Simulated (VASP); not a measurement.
# MnSe (P6_3/mmc) in VASP: notebook

Runs on MnSe. Level: PBEsol. Tasks: single point.

Program: VASP 6.6.1. These are calculated values, not measurements. Logs are shortened: lines on timing, memory, paths and dates and some standing lists are left out, and cuts for length are marked.

**1. The cell of the first run**

It takes space group P6_3/mmc (No. 194, hexagonal). Conventional cell: a = 3.760 Å, b = 3.760 Å, c = 5.657 Å, α = 90.00°, β = 90.00°, γ = 120.00°. Mn (site symmetry -3m) has 6 Se at 2.59 Å and 2 Mn at 2.83 Å within 3.4 Å. Se (site symmetry -6m2) has 6 Mn at 2.59 Å within 3.4 Å.

**2. Single point, PBEsol, collinear spin, ferromagnetic start**

INCAR

```
SYSTEM = MnSe
ALGO     = Normal         ! electronic algorithm
EDIFF    = 1E-6           ! SCF threshold, eV
ENCUT    = 520            ! plane-wave cutoff, eV
GGA      = PS             ! functional
ISIF     = 2              ! what is computed and relaxed
ISMEAR   = -1             ! smearing method
ISPIN    = 2              ! spin polarisation
LASPH    = .True.         ! aspherical terms in the spheres
LCHARG   = .False.        ! write CHGCAR
LMAXMIX  = 4              ! l up to which the mixer works
LORBIT   = 11             ! projections on sites
LREAL    = .False.        ! projectors in reciprocal space
LWAVE    = .False.        ! write WAVECAR
MAGMOM   = 5 5 0 0        ! initial moments
NBANDS   = 31             ! bands
NELM     = 150            ! most SCF steps
PREC     = Accurate       ! precision mode
SIGMA    = 0.1            ! smearing width, eV
```

KPOINTS

```
k-points
0
Gamma
  10 10 6
  0 0 0
```

POSCAR

```
MnSe
1.0
    3.7602364705      0.0000000000      0.0000000000
   -1.8801182352      3.2564603077      0.0000000000
    0.0000000000      0.0000000000      5.6573695357
Mn Se
2 2
Direct
    0.0000000000      0.0000000000      0.0000000000
    0.0000000000      0.0000000000      0.5000000000
    0.3333333333      0.6666666667      0.2500000000
    0.6666666667      0.3333333333      0.7500000000
```

Potentials or basis: VASP PAW PBE potentials, release 64 (Mn_pv, Se).

Run with:

```console
cat potpaw_PBE.64/Mn_pv/POTCAR potpaw_PBE.64/Se/POTCAR > POTCAR
mpirun -np 1 vasp_std > vasp.out
```

OUTCAR:

```text
SYSTEM = MnSe
   EDIFF = 1E-6
   ENCUT = 520
   GGA = PS
   ISIF = 2
   ISMEAR = -1
   ISPIN = 2
   LASPH = .True.
   LORBIT = 11
   LREAL = .False.
   NELM = 150
   PREC = Accurate

 ion  position               nearest neighbor table
   1  0.000  0.000  0.000-   3 2.59   4 2.59   3 2.59   4 2.59   4 2.59   3 2.59   2 2.83   2 2.83

   2  0.000  0.000  0.500-   3 2.59   4 2.59   3 2.59   4 2.59   4 2.59   3 2.59   1 2.83   1 2.83

   3  0.333  0.667  0.250-   1 2.59   2 2.59   1 2.59   2 2.59   1 2.59   2 2.59
   4  0.667  0.333  0.750-   1 2.59   2 2.59   1 2.59   2 2.59   1 2.59   2 2.59

  LATTYP: Found a hexagonal cell.
 ALAT       =     3.7602364705
 C/A-ratio  =     1.5045249362

  Lattice vectors:

 A1 = (   3.7602364705,   0.0000000000,   0.0000000000)
 A2 = (  -1.8801182352,   3.2564603077,   0.0000000000)
 A3 = (   0.0000000000,   0.0000000000,   5.6573695357)

Analysis of symmetry for initial positions (statically):
=====================================================================
 Subroutine PRICEL returns:
 Original cell was already a primitive cell.

 Routine SETGRP: Setting up the symmetry group for a
 hexagonal supercell.

 Subroutine GETGRP returns: Found 24 space group operations
 (whereof 12 operations were pure point group operations)
 out of a pool of 24 trial point group operations.

The static configuration has the point symmetry D_3d.
 The point group associated with its full space group is D_6h.

Analysis of symmetry for dynamics (positions and initial velocities):
=====================================================================
 Subroutine PRICEL returns:
 Original cell was already a primitive cell.

 Routine SETGRP: Setting up the symmetry group for a
 hexagonal supercell.

 Subroutine GETGRP returns: Found 24 space group operations
 (whereof 12 operations were pure point group operations)
 out of a pool of 24 trial point group operations.

The dynamic configuration has the point symmetry D_3d.
 The point group associated with its full space group is D_6h.

Analysis of structural, dynamic, and magnetic symmetry:
=====================================================================
 Subroutine PRICEL returns:
 Original cell was already a primitive cell.

 Routine SETGRP: Setting up the symmetry group for a
 hexagonal supercell.

 Subroutine GETGRP returns: Found 24 space group operations
 (whereof 12 operations were pure point group operations)
 out of a pool of 24 trial point group operations.

The overall configuration has the point symmetry D_3d.
 The point group associated with its full space group is D_6h.

 Subroutine INISYM returns: Found 24 space group operations
 (whereof 12 operations are pure point group operations),
 and found     1 'primitive' translations

----------------------------------------------------------------------------------------

                                     Primitive cell

  volume of cell :      69.2748

  direct lattice vectors                    reciprocal lattice vectors
     3.760236471  0.000000000  0.000000000     0.265940722  0.153540947  0.000000000
    -1.880118235  3.256460308  0.000000000     0.000000000  0.307081894  0.000000000
     0.000000000  0.000000000  5.657369536     0.000000000  0.000000000  0.176760594

  length of vectors
     3.760236471  3.760236470  5.657369536     0.307081894  0.307081894  0.176760594

  position of ions in fractional coordinates (direct lattice)
     0.000000000  0.000000000  0.000000000
     0.000000000  0.000000000  0.500000000
     0.333333333  0.666666667  0.250000000
     0.666666667  0.333333333  0.750000000

  ion indices of the primitive-cell ions
   primitive index   ion index
                 1           1
                 2           2
                 3           3
                 4           4

----------------------------------------------------------------------------------------

 KPOINTS: k-points

Automatic generation of k-mesh.
 Grid dimensions read from file:
 generate k-points for:   10   10    6

 Generating k-lattice:

  Cartesian coordinates                     Fractional coordinates (reciprocal lattice)
     0.026594072  0.015354095  0.000000000     0.100000000  0.000000000  0.000000000
     0.000000000  0.030708189  0.000000000     0.000000000  0.100000000  0.000000000
     0.000000000  0.000000000  0.029460099     0.000000000  0.000000000  0.166666667

  Length of vectors
     0.030708189  0.030708189  0.029460099

  Shift w.r.t. Gamma in fractional coordinates (k-lattice)
     0.000000000  0.000000000  0.000000000

 Subroutine IBZKPT returns following result:
 ===========================================

 Found     56 irreducible k-points:

 Following reciprocal coordinates:
            Coordinates               Weight
  0.000000  0.000000  0.000000      1.000000
  0.100000 -0.000000  0.000000      6.000000
  0.200000 -0.000000  0.000000      6.000000
  0.300000 -0.000000  0.000000      6.000000
  0.400000  0.000000  0.000000      6.000000
  0.500000  0.000000  0.000000      3.000000
[... 16 lines left out ...]
  0.300000  0.100000  0.166667     24.000000
  0.400000  0.100000  0.166667     24.000000
 [... further k-points ...]
   k-points           NKPTS =     56   k-points in BZ     NKDIM =     56   number of bands    NBANDS=     31
   number of dos      NEDOS =    301   number of ions     NIONS =      4
   total plane-waves  NPLWV =  32928
   dimension x,y,z NGX =    28 NGY =   28 NGZ =   42
   dimension x,y,z NGXF=    56 NGYF=   56 NGZF=   84
   ions per type =               2   2
   NGX,Y,Z   is equivalent  to a cutoff of  12.38, 12.38, 12.34 a.u.
   NGXF,Y,Z  is equivalent  to a cutoff of  24.76, 24.76, 24.68 a.u.
 SYSTEM =  MnSe
   PREC   = accura    normal or accurate (medium, high low for compatibility)
   ISTART =      0    job   : 0-new  1-cont  2-samecut
   ICHARG =      2    charge: 1-file 2-atom 10-const
   ISPIN  =      2    spin polarized calculation?
   LNONCOLLINEAR =      F non collinear calculations
   LSORBIT =      F    spin-orbit coupling
   LASPH  =      T    aspherical Exc in radial PAW
   ENCUT  =  520.0 eV  38.22 Ry    6.18 a.u.   6.99  6.99 10.52*2*pi/ulx,y,z
   NELM   =    150;   NELMIN=  2; NELMDL= -5     # of ELM steps
   EDIFF  = 0.1E-05   stopping-criterion for ELM
   LREAL  =      F    real-space projection
   EDIFFG = 0.1E-04   stopping-criterion for IOM
   NSW    =      0    number of steps for IOM
   IBRION =     -1    ionic relax: 0-MD 1-quasi-New 2-CG
   NFREE  =      0    steps in history (QN), initial steepest desc. (CG)
   ISIF   =      2    stress and relaxation
   ISYM   =      2    0-nonsym 1-usesym 2-fastsym
   POTIM  = 0.5000    time-step for ionic-motion
   TEBEG  =    0.0;   TEEND  =   0.0 temperature during run
   PSTRESS=    0.0 pullay stress
   NELECT =      38.0000    total number of electrons
   NUPDOWN=      -1.0000    fix difference up-down
   EMIN   =  10.00;   EMAX   =-10.00  energy-range for DOS
   EFERMI =   0.00;   METHOD = LEGACY
   ISMEAR =    -1;   SIGMA  =   0.10  broadening in eV -4-tet -1-fermi 0-gaus
   EFERMI_NEDOS =   21; number of points for ismear=-14 and -15
   IALGO  =     38    algorithm
   IMIX   =      4    mixing-type and parameters
     AMIX     =   0.40;   BMIX     =  1.00
     AMIX_MAG =   1.60;   BMIX_MAG =  1.00
  volume/ion in A,a.u.               =      17.32       116.87
  Fermi-wavevector in a.u.,A,eV,Ry     =   1.340122  2.532463 24.435054  1.795926
  Thomas-Fermi vector in A             =   2.468459
   LORBIT       =     11    0 simple, 1 ext, 2 COOP (PROOUT), +10 PAW based schemes
   GGA     = PS    functional components
   LHFCALC =     F    Hartree Fock is set to
   AEXX    =    0.0000 exact exchange contribution
   IVDW    =     0    specifies the selected vdW correction
   LEPSILON=     F    determine dielectric tensor
   LRPA    =     F    only Hartree local field effects (RPA)
 spin polarized calculation
  energy-cutoff  :      520.00
  volume of cell :       69.27
 maximum number of plane-waves:      1882
 NGX is ok and might be reduce to    28
   NGX = 13   NGY = 13   NGZ = 21

 number of electron      38.0000000 magnetization      10.0000000

 number of electron      38.0000008 magnetization       7.6346169

 Free energy of the ion-electron system (eV)
  ---------------------------------------------------
  ext. energy  EPLUGINS =         0.00000000
  ---------------------------------------------------
  free energy    TOTEN  =       -28.24130101 eV

  energy without entropy =      -28.13815636  energy(sigma->0) =      -28.18972868

 E-fermi :   7.0222     XC(G=0): -11.2356

 val. band max:        7.0194837095   @ k =   0.1000  -0.0000   0.1667
 cond. band min:       7.0280670703   @ k =   0.5000   0.0000   0.3333
 fundamental gap:      0.0085833608
 Fermi energy:         7.0221887853

 spin component 1

 k-point     1 :       0.0000    0.0000    0.0000
  band No.  band energies     occupation
      1     -43.0478      1.00000
      2     -43.0478      1.00000
      3     -43.0375      1.00000
      4     -43.0375      1.00000
      5     -42.8170      1.00000
      6     -42.7113      1.00000
[... 23 lines left out ...]
     30      15.9921      0.00000
     31      16.4742      0.00000

 k-point     2 :       0.1000   -0.0000    0.0000
  band No.  band energies     occupation
      1     -43.0484      1.00000
      2     -43.0479      1.00000
      3     -43.0380      1.00000
      4     -43.0376      1.00000
      5     -42.8169      1.00000
      6     -42.7112      1.00000
[... 740 lines left out ...]
 k-point    24 :       0.4000    0.1000    0.1667
  band No.  band energies     occupation
      1     -43.0528      1.00000
      2     -43.0489      1.00000
      3     -43.0432      1.00000
      4     -43.0397      1.00000
      5     -42.8088      1.00000
      6     -42.7178      1.00000
[... 23 lines left out ...]
     30      15.7740      0.00000
     31      16.7865      0.00000

 [... further k-points ...]

 spin component 2

 k-point     1 :       0.0000    0.0000    0.0000
  band No.  band energies     occupation
      1     -39.2576      1.00000
      2     -39.2576      1.00000
      3     -39.2450      1.00000
      4     -39.2450      1.00000
      5     -39.2225      1.00000
      6     -39.0976      1.00000
[... 23 lines left out ...]
     30      17.1377      0.00000
     31      17.2167      0.00000

 k-point     2 :       0.1000   -0.0000    0.0000
  band No.  band energies     occupation
      1     -39.2584      1.00000
      2     -39.2578      1.00000
      3     -39.2457      1.00000
      4     -39.2452      1.00000
      5     -39.2224      1.00000
      6     -39.0975      1.00000
[... 740 lines left out ...]
 k-point    24 :       0.4000    0.1000    0.1667
  band No.  band energies     occupation
      1     -39.2644      1.00000
      2     -39.2592      1.00000
      3     -39.2524      1.00000
      4     -39.2479      1.00000
      5     -39.2125      1.00000
      6     -39.1052      1.00000
[... 23 lines left out ...]
     30      16.2570      0.00000
     31      17.3411      0.00000

 [... further k-points ...]

------------------------ aborting loop because EDIFF is reached ----------------------------------------

  FORCE on cell =-STRESS in cart. coord.  units (eV):
  Direction    XX          YY          ZZ          XY          YZ          ZX
  --------------------------------------------------------------------------------------
  -------------------------------------------------------------------------------------
  Total       -0.0538786     -0.0538786      0.0000119     -0.0000000      0.0000000      0.0000000
  in kB       -1.2460966     -1.2460966      0.0002759     -0.0000000      0.0000000      0.0000000
  external PRESSURE =      -0.8306391 kB  Pullay stress =       0.0000000 kB

 VOLUME and BASIS-vectors are now :
 -----------------------------------------------------------------------------
  energy-cutoff  :      520.00
  volume of cell :       69.27
      direct lattice vectors                 reciprocal lattice vectors
     3.760236471  0.000000000  0.000000000     0.265940722  0.153540947  0.000000000
    -1.880118235  3.256460308  0.000000000     0.000000000  0.307081894  0.000000000
     0.000000000  0.000000000  5.657369536     0.000000000  0.000000000  0.176760594

 POSITION                                       TOTAL-FORCE (eV/Angst)
 -----------------------------------------------------------------------------------
      0.00000      0.00000      0.00000         0.000000      0.000000     -0.000000
      0.00000      0.00000      2.82868         0.000000      0.000000     -0.000000
     -0.00000      2.17097      1.41434         0.000000     -0.000000      0.000000
      1.88012      1.08549      4.24303        -0.000000      0.000000      0.000000
 -----------------------------------------------------------------------------------
    total drift:                               -0.000000      0.000000      0.000000

  FREE ENERGIE OF THE ION-ELECTRON SYSTEM (eV)
  ---------------------------------------------------
  free  energy   TOTEN  =       -28.2413010079 eV

  energy  without entropy=      -28.1381563609  energy(sigma->0) =      -28.18972868

 total charge

# of ion       s       p       d       tot
------------------------------------------
    1        0.251   6.218   5.064  11.534
    2        0.251   6.218   5.064  11.534
    3        1.456   2.366   0.061   3.883
    4        1.456   2.366   0.061   3.883
--------------------------------------------------
tot          3.415  17.168  10.250  30.833

 magnetization (x)

# of ion       s       p       d       tot
------------------------------------------
    1        0.035   0.039   3.496   3.570
    2        0.035   0.039   3.496   3.570
    3        0.028  -0.015   0.014   0.026
    4        0.028  -0.015   0.014   0.026
--------------------------------------------------
tot          0.126   0.048   7.019   7.193
```

It took 2.1 min on 1 thread of Intel Xeon Platinum 8488C (Sapphire Rapids), shared host; peak memory 0.31 GiB.

Results:

```
Free energy                                           : -28.2413 eV
Pressure                                              : -0.1 GPa
Net moment                                            : 7.63 μB per cell
Site moments                                          : Mn +3.57; Se +0.03 μB
Valence electrons inside the program's atomic spheres : Mn 11.53; Se 3.88
```

Levels at points of the mesh, in eV from the Fermi level:
Spin up:
```
           k point  band 20  band 21  band 22  band 23  band 24  band 25  band 26  band 27
(0.00, 0.00, 0.00)    -1.84    -0.98    -0.80     1.02     1.02     2.19     2.25     5.62
(0.50, 0.00, 0.00)    -2.17    -1.93    -1.59     0.15     1.20     3.32     3.91     4.30
(0.00, 0.00, 0.50)    -2.14     0.11     0.11     0.11     0.11     3.82     3.82     6.26
(0.50, 0.00, 0.50)    -2.27    -0.82    -0.82    -0.27    -0.27     2.70     2.70     5.80
```
Spin down:
```
           k point  band 12  band 13  band 14  band 15  band 16  band 17  band 18  band 19
(0.00, 0.00, 0.00)    -1.68    -1.68    -1.30    -0.88    -0.29    -0.29    -0.01    -0.01
(0.50, 0.00, 0.00)    -4.13    -3.77    -3.71    -1.52     0.57     0.73     0.74     0.76
(0.00, 0.00, 0.50)    -3.20    -3.20    -3.20     0.12     0.12     0.28     0.28     0.28
(0.50, 0.00, 0.50)    -3.72    -3.45    -3.45    -0.26    -0.26     0.88     0.88     0.93
```

Caveat: the PAW data sets were made with another functional, which shifts forces and pressure a little; semilocal functionals often make such compounds metallic where correlation or magnetic order opens a gap, which also shifts bond lengths; the run started ferromagnetic, and an antiferromagnetic order may lie lower in energy.

[end of part 1 of 2]
